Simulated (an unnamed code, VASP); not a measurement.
# Cross-check of WS2 between VASP and the unnamed code, part 2 of 2

Wanted: the spread between two codes on one cell, functional and k mesh. The cell is generated by rule, not measured, and may not be a known phase. Of the first pair: The structure shown is the start of the unnamed-code relaxation below; VASP solves that cell, so the two are compared at the walk's first step.

VASP 6.6.1 and the unnamed code.

So far. Step 3 (VASP: single point, r2SCAN with D3(BJ), start cell …): The run ends at a pressure of -12.78 GPa, with forces up to 1.1 eV/Å.

## Step 4: Comparison

Known differences besides the potentials themselves: VASP keeps PBE cores, the unnamed code makes them for the functional; fixed occupations in the unnamed code, narrow Gaussian smearing in VASP; the data sets hold 78 valence electrons in the unnamed code (on its default PAW (the set named soft_2) files) and 54 in VASP; the cutoff is 500 eV in the unnamed code and 580 eV in VASP. Total energies have different zeros and are not compared.

Forces (eV/Å; atoms numbered as in POSCAR):

```
atom       unnamed x, y, z          VASP x, y, z
  S1   0.000, 0.000, 1.000   0.000, 0.000, 1.080
  S2  0.000, 0.000, -0.987  0.000, 0.000, -1.066
  S3   0.000, 0.000, 1.000   0.000, 0.000, 1.080
  S4  0.000, 0.000, -0.987  0.000, 0.000, -1.066
  S5   0.000, 0.000, 1.000   0.000, 0.000, 1.080
  S6  0.000, 0.000, -0.987  0.000, 0.000, -1.066
  W7  0.000, 0.000, -0.013  0.000, 0.000, -0.014
  W8  0.000, 0.000, -0.013  0.000, 0.000, -0.014
  W9  0.000, 0.000, -0.013  0.000, 0.000, -0.014
```

The forces differ by 38 meV/Å r.m.s., which is 7.5 % of the r.m.s. force of 0.506 eV/Å (both taken over all components).

## Step 5: unnamed code: relaxation, r2SCAN with D3(BJ)

This run makes the geometry at which the two programs are then compared. The cell compared in this pair holds 171.74 Å³, against 174.47 Å³ for the pair before.

The structure compared here is the end of the unnamed-code relaxation.

This is the run of step 2 again, met here at its other cell.

## Step 6: VASP: single point, r2SCAN with D3(BJ), cell relaxed in part, pair 2

The same cell, functional and mesh now go to VASP, with its own data sets.

Contents of INCAR:

```
SYSTEM = WS2
PREC = Accurate
ENCUT = 660
EDIFF = 1E-06
NELM = 120
ISMEAR = 0
SIGMA = 0.01
LREAL = .FALSE.
ALGO = Normal
METAGGA = R2SCAN
IVDW = 12
VDW_S6 = 1
VDW_S8 = 0.78981345
VDW_A1 = 0.49484001
VDW_A2 = 5.73083694
LASPH = .TRUE.
NBANDS = 36
LORBIT = 11
LWAVE = .FALSE.
LCHARG = .FALSE.
ISIF = 2
GGA_COMPAT = .FALSE.
EFERMI = MIDGAP
LMIXTAU = .TRUE.
KPAR = 2
```

Contents of POSCAR:

```
WS2
1.0
    3.3000000000      0.0000000000      0.0000000000
   -1.6500000000      2.8578838325      0.0000000000
    0.0000000000      0.0000000000     18.2101695651
S W
6 3
Direct
    0.3333333333      0.6666666667      0.0015359424
    0.3333333333      0.6666666667      0.1682065629
    0.0000000000      0.0000000000      0.3348692757
    0.0000000000      0.0000000000      0.5015398963
    0.6666666667      0.3333333333      0.6682026090
    0.6666666667      0.3333333333      0.8348732296
    0.0000000000      0.0000000000      0.0848520893
    0.6666666667      0.3333333333      0.4181854226
    0.3333333333      0.6666666667      0.7515187560
```

Contents of KPOINTS:

```
Automatic mesh
0
Gamma
8 8 2
0 0 0
```

PAW data sets: S and W (PBE family, release 64).

Launch:

```bash
$ mpirun -np 2 vasp_std
```

Numbers of over 12 decimals in the logs are rounded to 6 here.

What it wrote:

```text
[banner, memory and clock lines left out]
running    2 mpi-ranks, on    1 nodes
[...]
[... a notice as in an earlier step ...]

 LDA part: xc-table for (None), standard interpolation
 POSCAR, INCAR and KPOINTS ok, starting setup
[...]
entering main loop
       N       E                     dE             d eps       ncg     rms          rms(c)
DAV:   1     0.188329541718E+03    0.18833E+03   -0.28107E+04  1440   0.165E+03
DAV:   2    -0.188934133198E+03   -0.37726E+03   -0.36362E+03  1880   0.321E+02
DAV:   3    -0.220008662178E+03   -0.31075E+02   -0.30643E+02  1820   0.848E+01
DAV:   4    -0.221004445010E+03   -0.99578E+00   -0.99133E+00  2040   0.164E+01
[...]
DAV:  38    -0.210050175809E+03    0.72232E-05   -0.23243E-06  1060   0.113E-02    0.589E-02
DAV:  39    -0.210050183034E+03   -0.72247E-05   -0.17429E-06   868   0.893E-03    0.594E-02
DAV:  40    -0.210050183651E+03   -0.61743E-06   -0.64173E-07   808   0.674E-03
   1 F= -.21174678E+03 E0= -.21174678E+03  d E =0.000000E+00
```

From OUTCAR (step 6):

```text
 Edisp (eV)   -1.69660

  Total     -12.81163   -12.81163    -0.70877    -0.00000     0.00000    -0.00000
  in kB    -119.52050  -119.52050    -6.61218    -0.00000     0.00000    -0.00000
  external pressure =      -81.88 kB  Pullay stress =        0.00 kB

 POSITION                                       TOTAL-FORCE (eV/Angst)
 -----------------------------------------------------------------------------------
     -0.00000      1.90526      0.02797         0.000000     -0.000000      0.068667
     -0.00000      1.90526      3.06307         0.000000     -0.000000     -0.068425
      0.00000      0.00000      6.09803         0.000000     -0.000000      0.068667
      0.00000      0.00000      9.13313        -0.000000      0.000000     -0.068425
      1.65000      0.95263     12.16808         0.000000     -0.000000      0.068667
      1.65000      0.95263     15.20318        -0.000000      0.000000     -0.068425
      0.00000      0.00000      1.54517        -0.000000      0.000000     -0.000242
      1.65000      0.95263      7.61523        -0.000000      0.000000     -0.000242
     -0.00000      1.90526     13.68528         0.000000      0.000000     -0.000242
 -----------------------------------------------------------------------------------
    total drift:                               -0.000000      0.000000     -0.003086

  FREE ENERGIE OF THE ION-ELECTRON SYSTEM (eV)
  ---------------------------------------------------
  free  energy   TOTEN  =      -211.7467786550 eV

  energy  without entropy=     -211.7467786550  energy(sigma->0) =     -211.74677866

[... 1 part as in an earlier step ...]

[... 2 further parts left out ...]
[key lines of the parts left out:]
E-fermi :   6.1074
```

The run ends at a pressure of -8.19 GPa, with forces up to 0.069 eV/Å.

## Step 7: Side by side

What differs besides the data sets and the points named for the pairs above, as far as they apply: the data sets hold 78 valence electrons in the unnamed code (on its default PAW (the set named soft_2) files) and 54 in VASP; the cutoff is 500 eV in the unnamed code and 660 eV in VASP; the unnamed code's pressure holds a Pulay correction, VASP's none. Total energies have different zeros and are not compared.

Both answers:

```
              quantity  unnamed  VASP  difference
        pressure (GPa)   -7.48  -8.19       +0.71
gap on the k mesh (eV)   0.644  0.661      -0.017
```

Forces (eV/Å; atoms numbered as in POSCAR):

```
atom       unnamed x, y, z          VASP x, y, z
  S1  0.000, 0.000, -0.001   0.000, 0.000, 0.069
  S2   0.000, 0.000, 0.001  0.000, 0.000, -0.068
  S3  0.000, 0.000, -0.001   0.000, 0.000, 0.069
  S4   0.000, 0.000, 0.001  0.000, 0.000, -0.068
  S5  0.000, 0.000, -0.001   0.000, 0.000, 0.069
  S6   0.000, 0.000, 0.001  0.000, 0.000, -0.068
  W7   0.000, 0.000, 0.000   0.000, 0.000, 0.000
  W8   0.000, 0.000, 0.000   0.000, 0.000, 0.000
  W9   0.000, 0.000, 0.000   0.000, 0.000, 0.000
```

The forces differ by 33 meV/Å r.m.s., where the r.m.s. force is 0.001 eV/Å in the unnamed code and 0.032 eV/Å in VASP: the atoms lie near their places of rest in the unnamed code, so a percentage would say little (all taken over all components). A gap on the mesh is an upper bound, since the band edges may lie between its points; neither run holds spin-orbit coupling, which can move the band edges of a compound of W. VASP's last cycles still show a density residual of 6e-03, so its state may not be settled.

## Step 8: What came out

| Property | Result |
| --- | --- |
| r.m.s. force difference (single point, r2SCAN with D3(BJ), start cell, pair 1) | 7.5 % of the r.m.s. force |
| r.m.s. force difference (single point, r2SCAN with D3(BJ), cell relaxed in part, pair 2) | 33 meV/Å |
| difference in pressure (single point, r2SCAN with D3(BJ), cell relaxed in part, pair 2) | 0.71 GPa |

In words: The r.m.s. force difference is 33 meV/Å (single point, r2SCAN with D3(BJ), cell relaxed in part, pair 2), beyond the 12 meV/Å picked in this series as the mark of a large difference. The data sets hold unlike numbers of valence electrons (78 in the unnamed code and 54 in VASP), so part of the differences may come from the potentials. What causes the difference of the single point, r2SCAN with D3(BJ), start cell, pair 1 pair stays open here. What causes the difference of the single point, r2SCAN with D3(BJ), cell relaxed in part, pair 2 pair stays open here. Such differences can come from data sets, numerical settings and the points named under the comparisons, not from the functional's error against experiment.

[Lines on the potential files, build, host, timing and source positions are cut from VASP's logs without a mark.]

[Logs are printed without paths, hosts, clocks, repeated set-up lines and the standing remarks that a program may print on its own settings, such as how far it seeks lower states.]

[Hosts, paths, dates, database ids (printed as entryN), source tags and the programs' standing remarks are cut or masked in the printed files.]

[VASP runs that did not converge can be left out without a line of their own.]
